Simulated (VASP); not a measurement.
These are PBEsol GGA, VASP's PBE PAW potentials (set 64) (plane waves; VASP) values and carry that method's errors.

Input for VASP

### KPOINTS
```
K-points
0
Gamma
  11 11 6
0 0 0
```

### POSCAR
```
CdS
1
    2.0629527340    -3.5731387790     0.0000000000
    2.0629527340     3.5731387790    -0.0000000000
    0.0000000000     0.0000000000     6.7034207672
Cd S
2 2
Direct
  0.6666670000   0.3333330000   0.5000177328
  0.3333330000   0.6666670000   0.0000177328
  0.6666670000   0.3333330000   0.8769822672
  0.3333330000   0.6666670000   0.3769822672
```

INCAR:
```
SYSTEM = CdS
PREC = Accurate
ENCUT = 400
EDIFF = 1E-7
NELM = 100
ALGO = Normal
LREAL = .FALSE.
LASPH = .TRUE.
ISMEAR = 0
SIGMA = 0.01
GGA = PS
LMAXMIX = 4
LWAVE = .FALSE.
LCHARG = .FALSE.
LOPTICS = .TRUE.
NBANDS = 66
NEDOS = 1001
CSHIFT = 0.1
```

POTCAR, in this order: Cd S (PBE.64 set). Program: vasp_std.

Output

### OSZICAR
```
       N       E                     dE             d eps       ncg     rms          rms(c)
DAV:   1     0.273557587026E+03    0.27356E+03   -0.12265E+04  8464   0.409E+02
DAV:   2     0.169741697660E+01   -0.27186E+03   -0.23782E+03  9666   0.150E+02
DAV:   3    -0.145284867020E+02   -0.16226E+02   -0.16005E+02 10168   0.407E+01
DAV:   4    -0.146265045906E+02   -0.98018E-01   -0.97978E-01  9680   0.328E+00
DAV:   5    -0.146269789203E+02   -0.47433E-03   -0.47432E-03  9904   0.203E-01    0.116E+01
DAV:   6    -0.136805505828E+02    0.94643E+00   -0.29447E-01 11684   0.591E+00    0.906E+00
DAV:   7    -0.136345414705E+02    0.46009E-01   -0.18940E-01  9816   0.131E+00    0.378E+00
DAV:   8    -0.136302371920E+02    0.43043E-02   -0.28465E-02  9504   0.874E-01    0.454E-01
DAV:   9    -0.136300205620E+02    0.21663E-03   -0.18917E-03  9886   0.253E-01    0.138E-01
DAV:  10    -0.136301135894E+02   -0.93027E-04   -0.19306E-04  9596   0.627E-02    0.951E-02
DAV:  11    -0.136302052136E+02   -0.91624E-04   -0.83119E-05  9356   0.268E-02    0.382E-02
DAV:  12    -0.136302046686E+02    0.54500E-06   -0.17562E-06  9960   0.452E-03    0.115E-02
DAV:  13    -0.136302070029E+02   -0.23343E-05   -0.12105E-06  9330   0.344E-03    0.157E-03
DAV:  14    -0.136302070673E+02   -0.64400E-07   -0.80355E-08  9678   0.849E-04
   1 F= -.13630207E+02 E0= -.13630207E+02  d E =-.911932E-25
 imaginary and real dielectric function
```

**OUTCAR**
```
------------------------ aborting loop because EDIFF is reached ----------------------------------------
  FORCE on cell =-STRESS in cart. coord.  units (eV):
  Direction    XX          YY          ZZ          XY          YZ          ZX
  --------------------------------------------------------------------------------------
  Total       -0.0086404     -0.0086404      0.0287236      0.0000000     -0.0000000      0.0000000
  in kB       -0.1400816     -0.1400816      0.4656752      0.0000000     -0.0000000      0.0000000
  external PRESSURE =       0.0618373 kB  Pullay stress =       0.0000000 kB
  volume of cell :       98.82
      direct lattice vectors                 reciprocal lattice vectors
     2.062952734 -3.573138779  0.000000000     0.242371040 -0.139932992  0.000000000
     2.062952734  3.573138779  0.000000000     0.242371040  0.139932992  0.000000000
     0.000000000  0.000000000  6.703420767     0.000000000  0.000000000  0.149177567
  FREE ENERGIE OF THE ION-ELECTRON SYSTEM (eV)
  ---------------------------------------------------
  free  energy   TOTEN  =       -13.6302070673 eV

  energy  without entropy=      -13.6302070673  energy(sigma->0) =      -13.63020707

 plasma frequency squared (from intraband transitions) (eV^2)
  --------------------------------------------------------------------------------------
       0.000       0.000       0.000
       0.000       0.000       0.000
      -0.000       0.000       0.000

 plasma frequency squared (from interband transitions, int dw w eps(2)(w)) (eV^2)
  --------------------------------------------------------------------------------------
     318.440       0.000       0.000       0.000      -0.000      -0.000
       0.000      -0.000     318.440       0.000      -0.000       0.000
      -0.000       0.000      -0.000      -0.000     318.398       0.000
```
(Selected blocks of OUTCAR.)

The dielectric response may not be converged in the k-mesh; for small gaps it tends to come out too large.

The compound is CdS in the wurtzite structure. It was relaxed first.
